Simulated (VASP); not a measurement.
# Na3BrO (Pm-3m) in VASP: notebook

Na3BrO is run at these levels: PBEsol; tasks: single point.

Everything below comes from runs of VASP 6.6.1. Logs are shortened: lines on timing, memory, paths and dates and some standing lists are left out, and cuts for length are marked.

**1. The cell of the first run**

Symmetry: Pm-3m, No. 221, cubic system. The conventional cell has a = 4.543 Å, b = 4.543 Å, c = 4.543 Å, α = 90.00°, β = 90.00°, γ = 90.00°. Br (site symmetry m-3m) has 12 Na at 3.21 Å and 8 O at 3.93 Å within 4.2 Å. Within 3.0 Å of O (site symmetry m-3m) lie 6 Na at 2.27 Å. Na (site symmetry 4/mmm) has 2 O at 2.27 Å within 3.0 Å.

**2. Single point, PBEsol**

Contents of INCAR:

```
ALGO = Normal ; EDIFF = 1E-6
ENCUT = 600 ; GGA = PS
GGA_COMPAT = False ; ISIF = 2
ISMEAR = 0 ; LASPH = True
LCHARG = True ; LELF = True
LREAL = False ; LVHAR = True
LWAVE = False ; NBANDS = 25
NELM = 120 ; PREC = Accurate
SIGMA = 0.02
```

Contents of KPOINTS:

```
k-points
0
Gamma
  5 5 5
```

Contents of POSCAR:

```
Na3BrO
1.0
    4.5425015000      0.0000000000      0.0000000000
    0.0000000000      4.5425015000      0.0000000000
    0.0000000000      0.0000000000      4.5425015000
Br O Na
1 1 3
Direct
    0.0000000000      0.0000000000      0.0000000000
    0.5000000000      0.5000000000      0.5000000000
    0.5000000000      0.5000000000      0.0000000000
    0.0000000000      0.5000000000      0.5000000000
    0.5000000000      0.0000000000      0.5000000000
```

Potentials or basis: VASP PAW PBE potentials, release 64 (Br, O, Na_pv).

The run is started by

```
$ cat potpaw_PBE.64/Br/POTCAR potpaw_PBE.64/O/POTCAR potpaw_PBE.64/Na_pv/POTCAR > POTCAR
$ mpirun -np 1 vasp_std > vasp.out
```

OUTCAR:

```text
EDIFF = 1E-6
   ENCUT = 600
   GGA = PS
   ISIF = 2
   ISMEAR = 0
   LASPH = True
   LREAL = False
   NELM = 120
   PREC = Accurate

 ion  position               nearest neighbor table
   1  0.000  0.000  0.000-
   2  0.500  0.500  0.500-   3 2.27   4 2.27   5 2.27   3 2.27   5 2.27   4 2.27
   3  0.500  0.500  0.000-   2 2.27   2 2.27
   4  0.000  0.500  0.500-   2 2.27   2 2.27
   5  0.500  0.000  0.500-   2 2.27   2 2.27

  LATTYP: Found a simple cubic cell.
 ALAT       =     4.5425015000

  Lattice vectors:

 A1 = (   4.5425015000,   0.0000000000,   0.0000000000)
 A2 = (   0.0000000000,   4.5425015000,   0.0000000000)
 A3 = (   0.0000000000,   0.0000000000,   4.5425015000)

Analysis of symmetry for initial positions (statically):
=====================================================================
 Subroutine PRICEL returns:
 Original cell was already a primitive cell.

 Routine SETGRP: Setting up the symmetry group for a
 simple cubic supercell.

 Subroutine GETGRP returns: Found 48 space group operations
 (whereof 48 operations were pure point group operations)
 out of a pool of 48 trial point group operations.

The static configuration has the point symmetry O_h .

Analysis of symmetry for dynamics (positions and initial velocities):
=====================================================================
 Subroutine PRICEL returns:
 Original cell was already a primitive cell.

 Routine SETGRP: Setting up the symmetry group for a
 simple cubic supercell.

 Subroutine GETGRP returns: Found 48 space group operations
 (whereof 48 operations were pure point group operations)
 out of a pool of 48 trial point group operations.

The dynamic configuration has the point symmetry O_h .

 Subroutine INISYM returns: Found 48 space group operations
 (whereof 48 operations are pure point group operations),
 and found     1 'primitive' translations

----------------------------------------------------------------------------------------

                                     Primitive cell

  volume of cell :      93.7314

  direct lattice vectors                    reciprocal lattice vectors
     4.542501500  0.000000000  0.000000000     0.220143020  0.000000000  0.000000000
     0.000000000  4.542501500  0.000000000     0.000000000  0.220143020  0.000000000
     0.000000000  0.000000000  4.542501500     0.000000000  0.000000000  0.220143020

  length of vectors
     4.542501500  4.542501500  4.542501500     0.220143020  0.220143020  0.220143020

  position of ions in fractional coordinates (direct lattice)
     0.000000000  0.000000000  0.000000000
     0.500000000  0.500000000  0.500000000
     0.500000000  0.500000000  0.000000000
     0.000000000  0.500000000  0.500000000
     0.500000000  0.000000000  0.500000000

  ion indices of the primitive-cell ions
   primitive index   ion index
                 1           1
                 2           2
                 3           3
                 4           4
                 5           5

----------------------------------------------------------------------------------------

 KPOINTS: k-points

Automatic generation of k-mesh.
 Grid dimensions read from file:
 generate k-points for:    5    5    5

 Generating k-lattice:

  Cartesian coordinates                     Fractional coordinates (reciprocal lattice)
     0.044028604  0.000000000  0.000000000     0.200000000  0.000000000  0.000000000
     0.000000000  0.044028604  0.000000000     0.000000000  0.200000000  0.000000000
     0.000000000  0.000000000  0.044028604     0.000000000  0.000000000  0.200000000

  Length of vectors
     0.044028604  0.044028604  0.044028604

  Shift w.r.t. Gamma in fractional coordinates (k-lattice)
     0.000000000  0.000000000  0.000000000

 Subroutine IBZKPT returns following result:
 ===========================================

 Found     10 irreducible k-points:

 Following reciprocal coordinates:
            Coordinates               Weight
  0.000000  0.000000  0.000000      1.000000
  0.200000  0.000000  0.000000      6.000000
  0.400000  0.000000  0.000000      6.000000
  0.200000  0.200000  0.000000     12.000000
  0.400000  0.200000  0.000000     24.000000
  0.400000  0.400000  0.000000     12.000000
  0.200000  0.200000  0.200000      8.000000
  0.400000  0.200000  0.200000     24.000000
  0.400000  0.400000  0.200000     24.000000
  0.400000  0.400000  0.400000      8.000000
   k-points           NKPTS =     10   k-points in BZ     NKDIM =     10   number of bands    NBANDS=     25
   number of dos      NEDOS =    301   number of ions     NIONS =      5
   total plane-waves  NPLWV =  46656
   dimension x,y,z NGX =    36 NGY =   36 NGZ =   36
   dimension x,y,z NGXF=    72 NGYF=   72 NGZF=   72
   ions per type =               1   1   3
   NGX,Y,Z   is equivalent  to a cutoff of  13.18, 13.18, 13.18 a.u.
   NGXF,Y,Z  is equivalent  to a cutoff of  26.35, 26.35, 26.35 a.u.
 SYSTEM =  unknown system
   PREC   = accura    normal or accurate (medium, high low for compatibility)
   ISTART =      0    job   : 0-new  1-cont  2-samecut
   ICHARG =      2    charge: 1-file 2-atom 10-const
   ISPIN  =      1    spin polarized calculation?
   LNONCOLLINEAR =      F non collinear calculations
   LSORBIT =      F    spin-orbit coupling
   LASPH  =      T    aspherical Exc in radial PAW
   ENCUT  =  600.0 eV  44.10 Ry    6.64 a.u.   9.07  9.07  9.07*2*pi/ulx,y,z
   NELM   =    120;   NELMIN=  2; NELMDL= -5     # of ELM steps
   EDIFF  = 0.1E-05   stopping-criterion for ELM
   LREAL  =      F    real-space projection
   EDIFFG = 0.1E-04   stopping-criterion for IOM
   NSW    =      0    number of steps for IOM
   IBRION =     -1    ionic relax: 0-MD 1-quasi-New 2-CG
   NFREE  =      0    steps in history (QN), initial steepest desc. (CG)
   ISIF   =      2    stress and relaxation
   ISYM   =      2    0-nonsym 1-usesym 2-fastsym
   POTIM  = 0.5000    time-step for ionic-motion
   TEBEG  =    0.0;   TEEND  =   0.0 temperature during run
   PSTRESS=    0.0 pullay stress
   NELECT =      34.0000    total number of electrons
   NUPDOWN=      -1.0000    fix difference up-down
   EMIN   =  10.00;   EMAX   =-10.00  energy-range for DOS
   EFERMI =   0.00;   METHOD = LEGACY
   ISMEAR =     0;   SIGMA  =   0.02  broadening in eV -4-tet -1-fermi 0-gaus
   EFERMI_NEDOS =   21; number of points for ismear=-14 and -15
   IALGO  =     38    algorithm
   IMIX   =      4    mixing-type and parameters
     AMIX     =   0.40;   BMIX     =  1.00
     AMIX_MAG =   1.60;   BMIX_MAG =  1.00
  volume/ion in A,a.u.               =      18.75       126.51
  Fermi-wavevector in a.u.,A,eV,Ry     =   1.167543  2.206336 18.546859  1.363156
  Thomas-Fermi vector in A             =   2.304041
   LORBIT       =      0    0 simple, 1 ext, 2 COOP (PROOUT), +10 PAW based schemes
   GGA     = PS    functional components
   LHFCALC =     F    Hartree Fock is set to
   AEXX    =    0.0000 exact exchange contribution
   IVDW    =     0    specifies the selected vdW correction
   LEPSILON=     F    determine dielectric tensor
   LRPA    =     F    only Hartree local field effects (RPA)
 non-spin polarized calculation
 Gauss-broadening in eV      SIGMA  =   0.02
  energy-cutoff  :      600.00
  volume of cell :       93.73
 maximum number of plane-waves:      3145
   NGX = 19   NGY = 19   NGZ = 19

 number of electron      33.9999945 magnetization

 Free energy of the ion-electron system (eV)
  ---------------------------------------------------
  ext. energy  EPLUGINS =         0.00000000
  ---------------------------------------------------
  free energy    TOTEN  =       -18.18174704 eV

  energy without entropy =      -18.18174704  energy(sigma->0) =      -18.18174704

 E-fermi :   1.0964     XC(G=0):  -8.6476

 val. band max:        0.9321816826   @ k =   0.0000   0.0000   0.0000
 cond. band min:       2.8506429832   @ k =   0.0000   0.0000   0.0000
 fundamental gap:      1.9184613005
 Fermi energy:         1.0963800442

 k-point     1 :       0.0000    0.0000    0.0000
  band No.  band energies     occupation
      1     -21.1714      2.00000
      2     -21.1714      2.00000
      3     -21.1714      2.00000
      4     -21.1364      2.00000
      5     -21.1364      2.00000
      6     -21.1364      2.00000
[... 17 lines left out ...]
     24      10.9695      0.00000
     25      10.9695      0.00000

 k-point     2 :       0.2000    0.0000    0.0000
  band No.  band energies     occupation
      1     -21.1694      2.00000
      2     -21.1670      2.00000
      3     -21.1670      2.00000
      4     -21.1384      2.00000
      5     -21.1384      2.00000
      6     -21.1373      2.00000
[... 17 lines left out ...]
     24      10.3591      0.00000
     25      10.9965      0.00000

 k-point     3 :       0.4000    0.0000    0.0000
  band No.  band energies     occupation
      1     -21.1652      2.00000
      2     -21.1571      2.00000
      3     -21.1571      2.00000
      4     -21.1444      2.00000
      5     -21.1444      2.00000
      6     -21.1386      2.00000
[... 17 lines left out ...]
     24      10.7842      0.00000
     25      10.7874      0.00000

 k-point     4 :       0.2000    0.2000    0.0000
  band No.  band energies     occupation
      1     -21.1772      2.00000
      2     -21.1631      2.00000
      3     -21.1587      2.00000
      4     -21.1458      2.00000
      5     -21.1399      2.00000
      6     -21.1280      2.00000
[... 17 lines left out ...]
     24      10.2791      0.00000
     25      11.1125      0.00000

 k-point     5 :       0.4000    0.2000    0.0000
  band No.  band energies     occupation
      1     -21.1810      2.00000
      2     -21.1543      2.00000
      3     -21.1535      2.00000
      4     -21.1500      2.00000
      5     -21.1445      2.00000
      6     -21.1202      2.00000
[... 17 lines left out ...]
     24      10.4265      0.00000
     25      11.1507      0.00000

 k-point     6 :       0.4000    0.4000    0.0000
  band No.  band energies     occupation
      1     -21.1963      2.00000
      2     -21.1507      2.00000
      3     -21.1507      2.00000
      4     -21.1489      2.00000
      5     -21.1454      2.00000
      6     -21.1052      2.00000
[... 17 lines left out ...]
     24      10.7252      0.00000
     25      11.5434      0.00000

 k-point     7 :       0.2000    0.2000    0.2000
  band No.  band energies     occupation
      1     -21.1811      2.00000
      2     -21.1654      2.00000
      3     -21.1654      2.00000
      4     -21.1363      2.00000
      5     -21.1363      2.00000
      6     -21.1242      2.00000
[... 17 lines left out ...]
     24      11.4513      0.00000
     25      11.4513      0.00000

 k-point     8 :       0.4000    0.2000    0.2000
  band No.  band energies     occupation
      1     -21.1838      2.00000
      2     -21.1727      2.00000
      3     -21.1678      2.00000
      4     -21.1343      2.00000
      5     -21.1252      2.00000
      6     -21.1176      2.00000
[... 17 lines left out ...]
     24      11.5275      0.00000
     25      11.6934      0.00000

 k-point     9 :       0.4000    0.4000    0.2000
  band No.  band energies     occupation
      1     -21.1955      2.00000
      2     -21.1771      2.00000
      3     -21.1755      2.00000
      4     -21.1226      2.00000
      5     -21.1213      2.00000
      6     -21.1051      2.00000
[... 17 lines left out ...]
     24      11.6060      0.00000
     25      11.9294      0.00000

 k-point    10 :       0.4000    0.4000    0.4000
  band No.  band energies     occupation
      1     -21.1952      2.00000
      2     -21.1926      2.00000
      3     -21.1926      2.00000
      4     -21.1059      2.00000
      5     -21.1059      2.00000
      6     -21.1043      2.00000
[... 17 lines left out ...]
     24      10.6124      0.00000
     25      12.1198      0.00000

------------------------ aborting loop because EDIFF is reached ----------------------------------------

  FORCE on cell =-STRESS in cart. coord.  units (eV):
  Direction    XX          YY          ZZ          XY          YZ          ZX
  --------------------------------------------------------------------------------------
  -------------------------------------------------------------------------------------
  Total        0.0587199      0.0587199      0.0587199      0.0000000      0.0000000      0.0000000
  in kB        1.0037160      1.0037160      1.0037160      0.0000000      0.0000000      0.0000000
  external PRESSURE =       1.0037160 kB  Pullay stress =       0.0000000 kB

 VOLUME and BASIS-vectors are now :
 -----------------------------------------------------------------------------
  energy-cutoff  :      600.00
  volume of cell :       93.73
      direct lattice vectors                 reciprocal lattice vectors
     4.542501500  0.000000000  0.000000000     0.220143020  0.000000000  0.000000000
     0.000000000  4.542501500  0.000000000     0.000000000  0.220143020  0.000000000
     0.000000000  0.000000000  4.542501500     0.000000000  0.000000000  0.220143020

 POSITION                                       TOTAL-FORCE (eV/Angst)
 -----------------------------------------------------------------------------------
      0.00000      0.00000      0.00000         0.000000      0.000000      0.000000
      2.27125      2.27125      2.27125         0.000000      0.000000      0.000000
      2.27125      2.27125      0.00000         0.000000      0.000000      0.000000
      0.00000      2.27125      2.27125         0.000000      0.000000      0.000000
      2.27125      0.00000      2.27125         0.000000      0.000000      0.000000
 -----------------------------------------------------------------------------------
    total drift:                                0.000000      0.000000      0.000000

  FREE ENERGIE OF THE ION-ELECTRON SYSTEM (eV)
  ---------------------------------------------------
  free  energy   TOTEN  =       -18.1817470352 eV

  energy  without entropy=      -18.1817470352  energy(sigma->0) =      -18.18174704
```

Run time: 55 s. Hardware: 1 thread of Intel Xeon 8259CL, shared host; peak memory 0.21 GiB.

What came out:

- Free energy: -18.1817 eV
- Pressure: 0.1 GPa
- Band gap on the k mesh: 1.92 eV

Levels at points of the mesh, in eV from the valence-band top:
```
           k point  band 14  band 15  band 16  band 17  band 18  band 19  band 20  band 21
(0.00, 0.00, 0.00)    -2.71     0.00     0.00     0.00     1.92     4.86     4.86     9.02
```

Caveat: the PAW data sets were made with another functional, which shifts forces and pressure a little.

(Part 1 of 2 ends here.)
